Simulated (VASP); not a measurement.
## LaCuTe2 with PBE: from relaxation to properties

Aim: relax LaCuTe2, then compute properties on the relaxed cell. The steps: rough relaxation of the start cell, relaxing cell and atoms (PBE), single point with fields (PBE), band structure (PBE), density of states (PBE), elastic constants (PBE), band structure (TB-mBJ), vibrations at Γ (PBE) and independent-particle dielectric function (PBE). The cell is invented: it takes the structure of a Materials Project entry for LuCuTe2 (space group 164 there), with some of its atoms replaced by other elements, volume scaled by an estimate. It may not be a known or stable phase.

Main program and level: VASP 6.6.1; PBE; plane waves and PAW (La, Te, Cu).

### 1. Set-up

Before any relaxation, the start is as follows. It takes space group P-3m1 (No. 164, trigonal). The conventional cell has a = 4.333 Å, b = 4.333 Å, c = 6.817 Å, α = 90.00°, β = 90.00°, γ = 120.00°. Nearest to La lie 6 Te at 3.11 Å. Nearest to Te lie 3 Cu at 2.94 Å and 3 La at 3.11 Å. Cu has 6 Te at 2.94 Å nearest. It derives from LuCuTe2. it takes the structure of a Materials Project entry for LuCuTe2 (space group 164 there), with some of its atoms replaced by other elements, volume scaled by an estimate. Farther neighbours and most contacts between anions are not listed.

Structure file:

```cif
data_structure
_symmetry_space_group_name_H-M 'P 1'
_symmetry_Int_Tables_number 1
_cell_length_a 4.3329
_cell_length_b 4.3329
_cell_length_c 6.8168
_cell_angle_alpha 90.000
_cell_angle_beta 90.000
_cell_angle_gamma 120.000
_cell_volume 110.83
loop_
_atom_site_label
_atom_site_type_symbol
_atom_site_fract_x
_atom_site_fract_y
_atom_site_fract_z
_atom_site_occupancy
La1 La 0.00000 0.00000 0.00000 1
Te2 Te 0.33333 0.66667 0.27225 1
Te3 Te 0.66667 0.33333 0.72775 1
Cu4 Cu 0.00000 0.00000 0.50000 1
```

### 2. Rough relaxation of the start cell

The start is only an estimate, so a cheap relaxation brings it near a minimum before any careful run. PBE, the usual starting point, adds the gradient of the density.

File INCAR:

```
SYSTEM = LaCuTe2
PREC = Normal
ENCUT = 400
EDIFF = 1E-05
NELM = 60
ISMEAR = -1
SIGMA = 0.05
LREAL = .FALSE.
ALGO = Fast
GGA = PE
NBANDS = 23
LORBIT = 11
LWAVE = .FALSE.
LCHARG = .FALSE.
KPAR = 2
IBRION = 2
NSW = 40
ISIF = 3
EDIFFG = -0.04
```

File POSCAR:

```
LaCuTe2
1.0
    4.3328510000      0.0000000000      0.0000000000
   -2.1664250000      3.7523590000      0.0000000000
    0.0000000000      0.0000000000      6.8168250000
La Te Cu
1 2 1
Direct
    0.0000000000      0.0000000000      0.0000000000
    0.3333333300      0.6666666700      0.2722530000
    0.6666666700      0.3333333300      0.7277470000
    0.0000000000      0.0000000000      0.5000000000
```

File KPOINTS:

```
Automatic mesh
0
Gamma
4 4 3
0 0 0
```

PAW data sets: La, Te and Cu (PBE family, release 64).

Command:

```sh
$ mpirun -np 2 vasp_std
```

Log:

```text
[banner, memory and clock lines left out]
running    2 mpi-ranks, on    1 nodes
 distrk:  each k-point on    1 cores,    2 groups
 distr:  one band on    1 cores,    1 groups

 POSCAR found type information on POSCAR LaTeCu
 POSCAR found :  3 types and       4 ions
 LDA part: xc-table for (Slater+PW92), standard interpolation
 POSCAR, INCAR and KPOINTS ok, starting setup
 FFT: planning ... GRIDC
 FFT: planning ... GRID_SOFT
 FFT: planning ... GRID
 WAVECAR not read
 entering main loop
       N       E                     dE             d eps       ncg     rms          rms(c)
DAV:   1     0.252606044193E+03    0.25261E+03   -0.10741E+04   414   0.148E+03
DAV:   2     0.217922374181E+02   -0.23081E+03   -0.21907E+03   486   0.280E+02
DAV:   3    -0.168614444383E+02   -0.38654E+02   -0.36363E+02   599   0.125E+02
DAV:   4    -0.201273328311E+02   -0.32659E+01   -0.31264E+01   772   0.363E+01
DAV:   5    -0.203313993548E+02   -0.20407E+00   -0.20130E+00   665   0.918E+00    0.197E+01
RMM:   6    -0.276430716679E+02   -0.73117E+01   -0.20300E+02   613   0.199E+02    0.200E+01
RMM:   7    -0.190985765460E+02    0.85445E+01   -0.78993E+01   502   0.897E+01    0.937E+00
RMM:   8    -0.182009029140E+02    0.89767E+00   -0.17991E+01   479   0.528E+01    0.335E+00
RMM:   9    -0.185796367932E+02   -0.37873E+00   -0.39873E+00   521   0.201E+01    0.484E+00
RMM:  10    -0.181646761221E+02    0.41496E+00   -0.50121E+00   526   0.223E+01    0.109E+00
RMM:  11    -0.182789273446E+02   -0.11425E+00   -0.13493E+00   597   0.585E+00    0.247E+00
RMM:  12    -0.181728593221E+02    0.10607E+00   -0.17150E-01   533   0.484E+00    0.136E+00
RMM:  13    -0.181588549757E+02    0.14004E-01   -0.31149E-01   580   0.355E+00    0.123E+00
RMM:  14    -0.181392196312E+02    0.19635E-01   -0.16481E-01   583   0.415E+00    0.357E-01
RMM:  15    -0.181449812833E+02   -0.57617E-02   -0.36123E-02   563   0.172E+00    0.564E-01
RMM:  16    -0.181411666617E+02    0.38146E-02   -0.29867E-02   555   0.155E+00    0.195E-01
RMM:  17    -0.181435810274E+02   -0.24144E-02   -0.27123E-02   587   0.541E-01    0.967E-02
RMM:  18    -0.181442019649E+02   -0.62094E-03   -0.59383E-03   593   0.392E-01    0.872E-02
RMM:  19    -0.181445570102E+02   -0.35505E-03   -0.46858E-03   590   0.306E-01    0.934E-02
RMM:  20    -0.181460344415E+02   -0.14774E-02   -0.73955E-03   590   0.545E-01    0.198E-01
RMM:  21    -0.181449218794E+02    0.11126E-02   -0.51989E-03   555   0.736E-01    0.481E-02
RMM:  22    -0.181451172565E+02   -0.19538E-03   -0.22474E-03   557   0.197E-01    0.450E-02
RMM:  23    -0.181452148537E+02   -0.97597E-04   -0.10539E-03   500   0.158E-01    0.392E-02
RMM:  24    -0.181452688494E+02   -0.53996E-04   -0.55210E-04   489   0.113E-01    0.428E-02
RMM:  25    -0.181453186783E+02   -0.49829E-04   -0.51207E-04   437   0.100E-01    0.463E-02
RMM:  26    -0.181454201992E+02   -0.10152E-03   -0.48979E-04   552   0.192E-01    0.551E-02
RMM:  27    -0.181453921398E+02    0.28059E-04   -0.26251E-04   504   0.155E-01    0.390E-02
RMM:  28    -0.181454140907E+02   -0.21951E-04   -0.23020E-04   465   0.941E-02    0.434E-02
RMM:  29    -0.181453980937E+02    0.15997E-04   -0.16548E-04   449   0.105E-01    0.298E-02
RMM:  30    -0.181453965180E+02    0.15757E-05   -0.26761E-04   455   0.787E-02    0.182E-02
RMM:  31    -0.181454013003E+02   -0.47823E-05   -0.13774E-04   419   0.756E-02    0.109E-02
RMM:  32    -0.181454119673E+02   -0.10667E-04   -0.12875E-04   384   0.612E-02    0.891E-03
RMM:  33    -0.181454151601E+02   -0.31928E-05   -0.69125E-05   392   0.672E-02
   1 F= -.18145415E+02 E0= -.18145302E+02  d E =-.181454E+02
 curvature:   0.00 expect dE= 0.000E+00 dE for cont linesearch  0.000E+00
 trial: gam= 0.00000 g(F)=  0.903E-01 g(S)=  0.197E+00 ort = 0.000E+00 (trialstep = 0.100E+01)
 search vector abs. value=  0.287E+00
 bond charge predicted
       N       E                     dE             d eps       ncg     rms          rms(c)
DAV:   1    -0.202477895783E+02   -0.21024E+01   -0.51372E+01   491   0.128E+02    0.965E+00
RMM:   2    -0.183739989136E+02    0.18738E+01   -0.11955E+01   479   0.442E+01    0.239E+00
RMM:   3    -0.182484578381E+02    0.12554E+00   -0.15575E+00   505   0.144E+01    0.212E+00
RMM:   4    -0.182320125170E+02    0.16445E-01   -0.10963E+00   573   0.722E+00    0.502E-01
RMM:   5    -0.182283606049E+02    0.36519E-02   -0.21124E-01   528   0.555E+00    0.596E-01
RMM:   6    -0.182392004874E+02   -0.10840E-01   -0.19101E-01   575   0.328E+00    0.533E-01
RMM:   7    -0.182358953452E+02    0.33051E-02   -0.48822E-02   541   0.235E+00    0.154E-01
RMM:   8    -0.182395068531E+02   -0.36115E-02   -0.36662E-02   626   0.900E-01    0.170E-01
RMM:   9    -0.182398176740E+02   -0.31082E-03   -0.11922E-02   594   0.798E-01    0.138E-01
RMM:  10    -0.182410125348E+02   -0.11949E-02   -0.11551E-02   621   0.374E-01    0.287E-01
RMM:  11    -0.182411932106E+02   -0.18068E-03   -0.26629E-03   623   0.317E-01    0.118E-01
RMM:  12    -0.182412240313E+02   -0.30821E-04   -0.13915E-03   559   0.216E-01    0.102E-01
RMM:  13    -0.182413595787E+02   -0.13555E-03   -0.11348E-03   548   0.164E-01    0.112E-01
RMM:  14    -0.182414408728E+02   -0.81294E-04   -0.84732E-04   472   0.116E-01    0.112E-01
RMM:  15    -0.182415051972E+02   -0.64324E-04   -0.53840E-04   436   0.114E-01    0.118E-01
RMM:  16    -0.182415831070E+02   -0.77910E-04   -0.71616E-04   420   0.879E-02    0.122E-01
RMM:  17    -0.182415607716E+02    0.22335E-04   -0.51862E-04   451   0.123E-01    0.944E-02
RMM:  18    -0.182415323783E+02    0.28393E-04   -0.28370E-04   493   0.101E-01    0.673E-02
RMM:  19    -0.182415480209E+02   -0.15643E-04   -0.22436E-04   422   0.779E-02    0.664E-02
RMM:  20    -0.182415617843E+02   -0.13763E-04   -0.14644E-04   390   0.660E-02    0.674E-02
RMM:  21    -0.182415747244E+02   -0.12940E-04   -0.13557E-04   381   0.605E-02    0.671E-02
RMM:  22    -0.182415851200E+02   -0.10396E-04   -0.10152E-04   368   0.558E-02    0.691E-02
RMM:  23    -0.182415682228E+02    0.16897E-04   -0.93449E-05   414   0.820E-02    0.569E-02
RMM:  24    -0.182415541158E+02    0.14107E-04   -0.11824E-04   464   0.974E-02    0.444E-02
RMM:  25    -0.182415569603E+02   -0.28445E-05   -0.94413E-05   402   0.721E-02
   2 F= -.18241557E+02 E0= -.18241411E+02  d E =-.961418E-01
[... from here on, the cycles between the ionic steps are left out ...]
   3 F= -.18251082E+02 E0= -.18250944E+02  d E =-.105667E+00
   4 F= -.18251039E+02 E0= -.18250902E+02  d E =-.105624E+00
   5 F= -.18268477E+02 E0= -.18268289E+02  d E =-.174379E-01
   6 F= -.18275484E+02 E0= -.18275258E+02  d E =-.244458E-01
   7 F= -.18284425E+02 E0= -.18284099E+02  d E =-.333867E-01
   8 F= -.18280027E+02 E0= -.18279332E+02  d E =-.289885E-01
   9 F= -.18286272E+02 E0= -.18285866E+02  d E =-.352331E-01
  10 F= -.18285293E+02 E0= -.18284769E+02  d E =-.342540E-01
  11 F= -.18286336E+02 E0= -.18285884E+02  d E =-.352978E-01
  12 F= -.18286408E+02 E0= -.18285968E+02  d E =-.353691E-01
 curvature:  -0.61 expect dE=-0.788E-03 dE for cont linesearch -0.184E-05
 trial: gam= 0.10641 g(F)=  0.511E-04 g(S)=  0.125E-02 ort =-0.256E-03 (trialstep = 0.141E+01)
 search vector abs. value=  0.149E-02
 bond charge predicted
       N       E                     dE             d eps       ncg     rms          rms(c)
DAV:   1    -0.183021129377E+02   -0.15707E-01   -0.37601E-01   670   0.113E+01    0.940E-01
RMM:   2    -0.182927137234E+02    0.93992E-02   -0.14388E-01   473   0.481E+00    0.453E-01
RMM:   3    -0.182870445251E+02    0.56692E-02   -0.31713E-02   473   0.252E+00    0.208E-01
RMM:   4    -0.182867425845E+02    0.30194E-03   -0.89885E-03   579   0.551E-01    0.724E-02
RMM:   5    -0.182867610059E+02   -0.18421E-04   -0.93694E-04   605   0.196E-01    0.606E-02
RMM:   6    -0.182867630457E+02   -0.20398E-05   -0.21871E-04   522   0.119E-01    0.356E-02
RMM:   7    -0.182867677678E+02   -0.47221E-05   -0.13058E-04   465   0.864E-02    0.749E-03
RMM:   8    -0.182867719350E+02   -0.41673E-05   -0.48971E-05   352   0.652E-02
  13 F= -.18286772E+02 E0= -.18286290E+02  d E =-.364150E-03
 trial-energy change:   -0.000364  1 .order   -0.000451   -0.001799    0.000897
 step:   0.8781(harm=  0.9422)  dis= 0.00298  next Energy=   -18.286946 (dE=-0.539E-03)
 reached required accuracy - stopping structural energy minimisation
```

It took 33 s on 2 MPI ranks of Intel Xeon 6975P-C (Granite Rapids), shared host; peak memory 0.33 GiB.

The logs omit lines about the potential files and the build; timing stands in the text.

OUTCAR, selected parts (step 2):

```text
ion  position               nearest neighbor table
   1  0.000  0.000  0.000-   2 3.11   3 3.11   2 3.11   3 3.11   3 3.11   2 3.11
   2  0.333  0.667  0.272-   4 2.94   4 2.94   4 2.94   1 3.11   1 3.11   1 3.11
   3  0.667  0.333  0.728-   4 2.94   4 2.94   4 2.94   1 3.11   1 3.11   1 3.11
   4  0.000  0.000  0.500-   2 2.94   3 2.94   2 2.94   3 2.94   3 2.94   2 2.94

  LATTYP: Found a hexagonal cell.
 ALAT       =     4.3328510000
 C/A-ratio  =     1.5732885807

 Subroutine GETGRP returns: Found 12 space group operations
 (whereof 12 operations were pure point group operations)

The static configuration has the point symmetry D_3d.

 Found      9 irreducible k-points:

   k-points           NKPTS =      9   k-points in BZ     NKDIM =      9   number of bands    NBANDS=     23

   dimension x,y,z NGX =    24 NGY =   24 NGZ =   36
   dimension x,y,z NGXF=    48 NGYF=   48 NGZF=   72

   ENCUT  =  400.0 eV  29.40 Ry    5.42 a.u.   7.07  7.07 11.12*2*pi/ulx,y,z

   NELECT =      34.0000    total number of electrons

 k-points in reciprocal lattice and weights: Automatic mesh
   0.00000000  0.00000000  0.00000000       0.021
   0.25000000  0.00000000  0.00000000       0.125
   0.50000000  0.00000000  0.00000000       0.062
   0.25000000  0.25000000  0.00000000       0.125
   0.00000000  0.00000000  0.33333333       0.042
   0.25000000  0.00000000  0.33333333       0.125
   0.00000000  0.25000000  0.33333333       0.125
   0.50000000  0.00000000  0.33333333       0.125
   0.25000000  0.25000000  0.33333333       0.250

 average (electrostatic) potential at core
       1 -97.5311       2 -87.3627       3 -87.3627       4 -63.8952

 E-fermi :   6.6782

 k-point     1 :       0.0000    0.0000    0.0000
  band No.  band energies     occupation
    ...
     13       5.6869      2.00000
     14       5.6869      2.00000
     15       5.8386      2.00000
     16       5.8386      2.00000
     17       6.1172      1.99997
     18       8.3949      0.00000
     19       8.4707      0.00000
     20       8.6263      0.00000
     21       8.6577      0.00000
     22       8.6687      0.00000
    ...

 k-point     2 :       0.2500    0.0000    0.0000
  band No.  band energies     occupation
    ...
     13       4.6455      2.00000
     14       4.9344      2.00000
     15       5.2529      2.00000
     16       5.8754      2.00000
     17       6.1090      1.99998
     18       7.4244      0.00000
     19       8.3719      0.00000
     20       8.5254      0.00000
     21       8.6504      0.00000
     22       8.6909      0.00000
    ...

 k-point     3 :       0.5000    0.0000    0.0000
  band No.  band energies     occupation
    ...
     13       4.7076      2.00000
     14       4.7347      2.00000
     15       4.7413      2.00000
     16       5.3922      2.00000
     17       5.8331      2.00000
     18       6.9512      0.00846
     19       8.4969      0.00000
     20       8.5933      0.00000
     21       8.6520      0.00000
     22       8.7716      0.00000
    ...

  Total       -0.0905140     -0.0905140     -0.0842094     -0.0000000      0.0000000     -0.0000000
  in kB       -1.2602687     -1.2602687     -1.1724870     -0.0000002      0.0000000     -0.0000000
  external PRESSURE =      -1.2310081 kB  Pullay stress =       0.0000000 kB

  energy-cutoff  :      400.00
  volume of cell :      115.07
      direct lattice vectors                 reciprocal lattice vectors
     4.368904747  0.000000004  0.000000000     0.228890319  0.132149858  0.000000000
    -2.184451865  3.783582458 -0.000000000    -0.000000000  0.264299777  0.000000000
    -0.000000000 -0.000000000  6.961255904    -0.000000000  0.000000000  0.143652239

 POSITION                                       TOTAL-FORCE (eV/Angst)
 -----------------------------------------------------------------------------------
     -2.18445      3.78358     -0.00000         0.000000     -0.000000     -0.000000
      0.00000      2.52239      2.00565         0.000000      0.000000     -0.036353
      2.18445      1.26119      4.95561        -0.000000     -0.000000      0.036353
     -0.00000     -0.00000      3.48063         0.000000      0.000000     -0.000000
 -----------------------------------------------------------------------------------
    total drift:                               -0.000000     -0.000000      0.000000

  FREE ENERGIE OF THE ION-ELECTRON SYSTEM (eV)
  ---------------------------------------------------
  free  energy   TOTEN  =       -18.2867719350 eV

  energy  without entropy=      -18.2858088657  energy(sigma->0) =      -18.28629040

 reached required accuracy - stopping structural energy minimisation

 total charge
# of ion       s       p       d       f       tot
--------------------------------------------------
    1        2.014   5.655   0.669   0.163   8.500
    2        1.356   2.043   0.028   0.000   3.427
    3        1.356   2.043   0.028   0.000   3.427
    4        0.301   0.206   9.278   0.000   9.785
--------------------------------------------------
tot          5.027   9.947  10.002   0.163  25.139

[... 3 further parts left out ...]
```

CONTCAR:

```
LaCuTe2
   1.00000000000000
     4.3689047468429196    0.0000000043548115    0.0000000000000000
    -2.1844518654895717    3.7835824576285160   -0.0000000000000000
    -0.0000000000000000   -0.0000000000000000    6.9612559038456068
  La              Te              Cu
     1     2     1
Direct
     0.0000000000000000    1.0000000000000000    0.0000000000000000
     0.3333333300000021    0.6666666699999979    0.2881155212022588
     0.6666666699999979    0.3333333300000021    0.7118844787977410
     0.0000000000000000    0.0000000000000000    0.5000000000000000
```

The gap is read on the k-mesh alone, so it is an upper bound where the band edges lie off the mesh. This relaxation is a rough one on cheap settings, only to bring the start near its minimum. The run keeps the 12 symmetry operations of its start, so it cannot find a distortion of lower symmetry.

The steps of the relaxation:

```
step  energy less that of the first step (eV)  largest force (eV/Å)  pressure (GPa)  volume (Å³)
   1                                   0.0000                0.9672            3.35       110.83
   2                                  -0.0961                0.2404           -1.67       120.38
   3                                  -0.1057                0.3946           -0.69       118.02
   4                                  -0.1056                0.4072           -0.47       117.88
   5                                  -0.1231                0.3005            0.05       116.84
   6                                  -0.1301                0.2452           -0.08       116.29
   7                                  -0.1390                0.1228            0.12       115.20
   8                                  -0.1346                0.1482            0.95       113.04
   9                                  -0.1409                0.0575           -0.28       114.61
  10                                  -0.1399                0.0453            0.53       113.82
  11                                  -0.1409                0.0112            0.33       114.25
  12                                  -0.1410                0.0230            0.21       114.34
  13                                  -0.1414                0.0364           -0.12       115.07
```

```
conventional cell, symmetrised  before  after  change
                         a (Å)   4.333  4.369  +0.8 %
                         b (Å)   4.333  4.369  +0.8 %
                         c (Å)   6.817  6.961  +2.1 %
              volume (Å³/atom)   27.71  28.77  +3.8 %
```

The atoms that moved most (Å, as changes of fractional coordinates times the final cell):

```csv
atom,dx,dy,dz,length
Te2,0.000,0.000,0.110,0.110
Te3,0.000,0.000,-0.110,0.110
```

The relaxed structure:

```cif
data_structure
_symmetry_space_group_name_H-M 'P 1'
_symmetry_Int_Tables_number 1
_cell_length_a 4.3689
_cell_length_b 4.3689
_cell_length_c 6.9613
_cell_angle_alpha 90.000
_cell_angle_beta 90.000
_cell_angle_gamma 120.000
_cell_volume 115.07
loop_
_atom_site_label
_atom_site_type_symbol
_atom_site_fract_x
_atom_site_fract_y
_atom_site_fract_z
_atom_site_occupancy
La1 La 0.00000 0.00000 0.00000 1
Te2 Te 0.33333 0.66667 0.28812 1
Te3 Te 0.66667 0.33333 0.71188 1
Cu4 Cu 0.00000 0.00000 0.50000 1
```

A gap read on the k-mesh alone can miss the band edges.

Numbers from this step:

```yaml
electrons: 34
bands: 23
irreducible_k_points: 9
symmetry_operations: 12
free_energy_toten: -18.29 eV
energy_at_zero_smearing: -18.29 eV
fermi_energy: 6.678 eV
pressure: -0.1231 GPa
metallic: no
valence_top_at_k: 0, 0, 0.3333
conduction_bottom_at_k: 0.5, 0, 0
least_direct_gap_at_k: 0.5, 0, 0.3333
scf_cycles_over_all_ionic_steps: 164
gap_on_the_k_mesh: 0.5485 eV
least_direct_gap_on_the_k_mesh: 0.6334 eV
```

It ends with a largest force of 0.036 eV/Å and a pressure of -0.12 GPa.

(Part 1 of 7 ends here.)

[Lines on the potential files, build, host, timing and source positions are cut from VASP's logs without a mark.]

[Logs are printed without paths, hosts, clocks, repeated set-up lines and the standing remarks that a program may print on its own settings, such as how far it seeks lower states.]

[Hosts, paths, dates, database ids (printed as entryN), source tags and the programs' standing remarks are cut or masked in the printed files.]

[A measured line is paired with the nearest computed mode of its activity, which favours agreement.]

[In band tables of VASP the shares of atoms and orbitals are scaled to a sum of 1 inside the atoms' spheres.]
